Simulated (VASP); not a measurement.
A convergence study with VASP on BaTe (rock salt): one setting is varied, all else stays as given below, so the limit is that of these other settings.

```
CELL_PARAMETERS angstrom
      0.00000     3.50000     3.50000
      3.50000     0.00000     3.50000
      3.50000     3.50000     0.00000
ATOMIC_POSITIONS crystal
  Ba 0.00000 0.00000 0.00000
  Te 0.50000 0.50000 0.50000
```

Computed with PBE GGA, VASP's PBE PAW potentials (set 64) (plane waves; VASP). The tightest run used: 550 eV cut-off, 15×15×15 Γ-centred mesh, tetrahedra with Blöchl corrections, potentials Ba_sv Te.

Gaps are read on the run's mesh, which can miss a band edge.

| setting | E (eV/atom) | pressure (GPa) | gap on the mesh (eV) | irreducible k-points |
|---|---|---|---|---|
| 3×3×3 mesh | -4.2834 | 1.43 | 1.748 | 4 |
| 4×4×4 mesh | -4.3041 | 1.23 | 1.512 | 8 |
| 5×5×5 mesh | -4.3079 | 1.18 | 1.611 | 10 |

### Question
These are the cheaper rows. Estimate the results at 15×15×15 mesh, and how far the last row shown lies from them.

### Answer

```json
[
 {"quantity": "E (eV/atom)", "tightest run": "-4.3090", "last row shown is off by": "0.0011"},
 {"quantity": "pressure (GPa)", "tightest run": "1.17", "last row shown is off by": "0.02"},
 {"quantity": "gap on the mesh (eV)", "tightest run": "1.530", "last row shown is off by": "0.081"}
]
```

The compound is BaTe in the rock salt structure. The cell was not relaxed at this level.
